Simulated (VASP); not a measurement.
**VASP 6.6.1, r²SCAN single-point calculation, AgF (strained zincblende)**

INCAR

```
ALGO = Normal
NBANDS = 16
PREC = Accurate
ISMEAR = -1
METAGGA = R2SCAN
SIGMA = 0.02
EDIFF = 1E-7
LASPH = .TRUE.
ISIF = 2
IBRION = -1
NSW = 0
LREAL = .FALSE.
LWAVE = .FALSE.
ENCUT = 520
LCHARG = .FALSE.
NELM = 120
```

KPOINTS

```
KPOINTS created by Atomic Simulation Environment
0
Gamma
8 8 8
0 0 0
```

KPOINTS_OPT

```
special points
7
Reciprocal
0.0000000000 0.0000000000 0.0000000000 1
-0.5000000000 -0.5000000000 0.0000000000 1
-0.3750000000 -0.3750000000 0.2500000000 1
-0.3750000000 0.0000000000 0.3750000000 1
0.0000000000 0.0000000000 0.5000000000 1
-0.5000000000 -0.2500000000 0.2500000000 1
-0.0462240000 0.0000000000 -0.0462240000 1
```

POSCAR

```
Ag F
 1.0000000000000000
     0.0000000000000000    2.8078905514999999    2.3239376654999999
     2.8078905514999999    0.0000000000000000    2.3239376654999999
     2.8078905514999999    2.8078905514999999    0.0000000000000000
 Ag  F
   1   1
Cartesian
  0.0000000000000000  0.0000000000000000  0.0000000000000000
  1.4039452757499999  1.4039452757499999  1.1619688327500000
```

VASP ran with the recommended PBE PAW datasets (18 valence electrons in the cell).

Command

```
mpirun -np 1 vasp_std
```

From OUTCAR

```
k-points           NKPTS =     59   k-points in BZ     NKDIM =     59   number of bands    NBANDS=     16

   NELECT =      18.0000    total number of electrons

   dimension x,y,z NGX =    28 NGY =   28 NGZ =   30
   dimension x,y,z NGXF=    56 NGYF=   56 NGZF=   60

  energy-cutoff  :      520.00
  volume of cell :       36.65
      direct lattice vectors                 reciprocal lattice vectors
     0.000000000  2.807890551  2.323937665    -0.178069619  0.178069619  0.215152070
     2.807890551  0.000000000  2.323937665     0.178069619 -0.178069619  0.215152070
     2.807890551  2.807890551  0.000000000     0.178069619  0.178069619 -0.215152070

 k-points in reciprocal lattice and weights: KPOINTS created by Atomic Simulation Env
   0.00000000  0.00000000  0.00000000       0.002
   0.12500000 -0.00000000  0.00000000       0.016
   0.25000000 -0.00000000  0.00000000       0.016
   0.37500000 -0.00000000  0.00000000       0.016
   0.50000000 -0.00000000  0.00000000       0.008
   0.12500000  0.12500000  0.00000000       0.004
   0.25000000  0.12500000  0.00000000       0.016
   0.37500000  0.12500000  0.00000000       0.016
   ...

 E-fermi :   1.4691

 k-point     1 :       0.0000    0.0000    0.0000
  band No.  band energies     occupation
      1     -22.1295      2.00000
      2      -3.3700      2.00000
      3      -3.3700      2.00000
      4      -3.1987      2.00000
      5      -0.2983      2.00000
      6      -0.0753      2.00000
      7       1.0832      2.00000
      8       1.0832      2.00000
      9       1.3777      1.97945
     10       1.5374      0.06343
     11      15.4111      0.00000
     12      15.5753      0.00000
     13      15.5753      0.00000
     14      18.8615      0.00000
     15      18.9418      0.00000
     16      18.9418      0.00000

 k-point     2 :       0.1250   -0.0000    0.0000
  band No.  band energies     occupation
      1     -22.1200      2.00000
      2      -3.4136      2.00000
      3      -3.3564      2.00000
      4      -3.1738      2.00000
      5      -0.2875      2.00000
      6      -0.0894      2.00000
      7       0.8606      2.00000
      8       1.0744      2.00000
      9       1.3179      1.99896
     10       2.0544      0.00000
     11      13.7403      0.00000
     12      15.2890      0.00000
     13      15.6662      0.00000
     14      17.7907      0.00000
     15      18.6178      0.00000
     16      20.5761      0.00000

 k-point     3 :       0.2500   -0.0000    0.0000
  band No.  band energies     occupation
      1     -22.0969      2.00000
      2      -3.4759      2.00000
      3      -3.3301      2.00000
      4      -3.0875      2.00000
      5      -0.2222      2.00000
      6      -0.1111      2.00000
      7       0.4255      2.00000
      8       1.0193      2.00000
      9       1.2042      2.00000
     10       3.2351      0.00000
     11      11.1509      0.00000
     12      14.5996      0.00000
     13      15.8587      0.00000
     14      17.1942      0.00000
     15      18.4739      0.00000
     16      20.8087      0.00000

 k-point     4 :       0.3750   -0.0000    0.0000
  band No.  band energies     occupation
      1     -22.0741      2.00000
      2      -3.4425      2.00000
      3      -3.3132      2.00000
      4      -3.0177      2.00000
      5      -0.1154      2.00000
      6      -0.0823      2.00000
      7       0.0267      2.00000
      8       0.8974      2.00000
      9       1.0272      2.00000
     10       4.8254      0.00000
     11       8.8364      0.00000
     12      13.9701      0.00000
     13      15.6485      0.00000
     14      17.0607      0.00000
     15      18.5823      0.00000
     16      20.9672      0.00000

 k-point     5 :       0.5000   -0.0000    0.0000
  band No.  band energies     occupation
      1     -22.0648      2.00000
      2      -3.3893      2.00000
      3      -3.3090      2.00000
      4      -3.0079      2.00000
      5      -0.1956      2.00000
      6      -0.0451      2.00000
      7       0.0127      2.00000
      8       0.8121      2.00000
      9       0.9310      2.00000
     10       6.3037      0.00000
     11       7.1566      0.00000
     12      13.7291      0.00000
     13      15.4797      0.00000
     14      17.0250      0.00000
     15      18.6546      0.00000
     16      21.1756      0.00000

 k-point     6 :       0.1250    0.1250    0.0000
  band No.  band energies     occupation
      1     -22.1153      2.00000
      2      -3.3428      2.00000
      3      -3.3428      2.00000
      4      -3.3344      2.00000
      5      -0.2401      2.00000
      6      -0.0946      2.00000
      7       1.0392      2.00000
      8       1.0392      2.00000
      9       1.1693      2.00000
     10       2.3231      0.00000
     11      13.6340      0.00000
     12      14.4951      0.00000
     13      14.4951      0.00000
     14      18.3881      0.00000
     15      20.5394      0.00000
     16      20.5394      0.00000

 k-point     7 :       0.2500    0.1250    0.0000
  band No.  band energies     occupation
      1     -22.0954      2.00000
      2      -3.4674      2.00000
      3      -3.3085      2.00000
      4      -3.2323      2.00000
      5      -0.1649      2.00000
      6      -0.1342      2.00000
      7       0.7107      2.00000
      8       0.9697      2.00000
      9       1.1658      2.00000
     10       3.3077      0.00000
     11      11.5598      0.00000
     12      13.8322      0.00000
     13      14.4444      0.00000
     14      17.7392      0.00000
     15      20.0003      0.00000
     16      20.1420      0.00000

 k-point     8 :       0.3750    0.1250    0.0000
  band No.  band energies     occupation
      1     -22.0731      2.00000
      2      -3.4533      2.00000
      3      -3.2812      2.00000
      4      -3.1349      2.00000
      5      -0.1403      2.00000
      6      -0.0462      2.00000
      7       0.2560      2.00000
      8       0.8531      2.00000
      9       1.0176      2.00000
     10       4.8151      0.00000
     11       9.3549      0.00000
     12      13.4214      0.00000
     13      14.3194      0.00000
     14      17.5501      0.00000
     15      19.6800      0.00000
     16      19.7696      0.00000

 k-point     9 :       0.5000    0.1250    0.0000
  band No.  band energies     occupation
      1     -22.0607      2.00000
      2      -3.3521      2.00000
      3      -3.2729      2.00000
      4      -3.0780      2.00000
      5      -0.1591      2.00000
      6      -0.0281      2.00000
      7       0.0096      2.00000
      8       0.7926      2.00000
      9       0.8432      2.00000
     10       6.5150      0.00000
     11       7.4935      0.00000
     12      13.3796      0.00000
     13      14.2060      0.00000
     14      17.1310      0.00000
     15      19.3615      0.00000
     16      20.1799      0.00000

 k-point    10 :      -0.3750    0.1250    0.0000
  band No.  band energies     occupation
      1     -22.0654      2.00000
      2      -3.3712      2.00000
      3      -3.2806      2.00000
      4      -2.9997      2.00000
      5      -0.2271      2.00000
      6      -0.1122      2.00000
      7       0.0128      2.00000
      8       0.8317      2.00000
      9       0.8988      2.00000
     10       5.4539      0.00000
     11       8.7936      0.00000
     12      13.8010      0.00000
     13      14.2050      0.00000
     14      16.8804      0.00000
     15      18.8945      0.00000
     16      20.6272      0.00000

 k-point    11 :      -0.2500    0.1250    0.0000
  band No.  band energies     occupation
      1     -22.0845      2.00000
      2      -3.4421      2.00000
      3      -3.3042      2.00000
      4      -2.9943      2.00000
      5      -0.2578      2.00000
      6      -0.1509      2.00000
      7       0.2031      2.00000
      8       0.9898      2.00000
      9       1.0294      2.00000
     10       3.8599      0.00000
     11      11.1046      0.00000
     12      14.0482      0.00000
     13      14.6829      0.00000
     14      17.0892      0.00000
     15      18.1064      0.00000
     16      21.3021      0.00000

 k-point    12 :      -0.1250    0.1250    0.0000
  band No.  band energies     occupation
      1     -22.1071      2.00000
      2      -3.4519      2.00000
      3      -3.3375      2.00000
      4      -3.0659      2.00000
      5      -0.3108      2.00000
      6      -0.1215      2.00000
      7       0.5853      2.00000
      8       1.0835      2.00000
      9       1.1823      2.00000
     10       2.6375      0.00000
     11      13.5793      0.00000
     12      13.9586      0.00000
     13      15.6277      0.00000
     14      17.4121      0.00000
     15      17.4974      0.00000
     16      21.3908      0.00000

 ...

  Total        0.3639796      0.3639796     -0.0221480      0.0000000      0.0000000     -0.0000000
  in kB       15.9137606     15.9137606     -0.9683454      0.0000000      0.0000000     -0.0000000
  external PRESSURE =      10.2863919 kB  Pullay stress =       0.0000000 kB

 POSITION                                       TOTAL-FORCE (eV/Angst)
 -----------------------------------------------------------------------------------
      0.00000      0.00000      0.00000         0.000000      0.000000     -0.000000
      1.40395      1.40395      1.16197        -0.000000     -0.000000      0.000000
 -----------------------------------------------------------------------------------
    total drift:                               -0.000101     -0.000101     -0.000119

  FREE ENERGIE OF THE ION-ELECTRON SYSTEM (eV)
  ---------------------------------------------------
  free  energy   TOTEN  =       -26.4625955937 eV

  energy  without entropy=      -26.4625681188  energy(sigma->0) =      -26.46258186
```

```yaml
gap_between_bands_v_and_c: 0.16 eV
least_direct_gap: 0.16 eV
pressure: 1.0 GPa
```

Band v is the last that the valence electrons fill when counted band by band, and c is the next.

The run took about 2 min on one core of a shared host (Intel Xeon Platinum 8488C) and held 0.21 GiB at most.
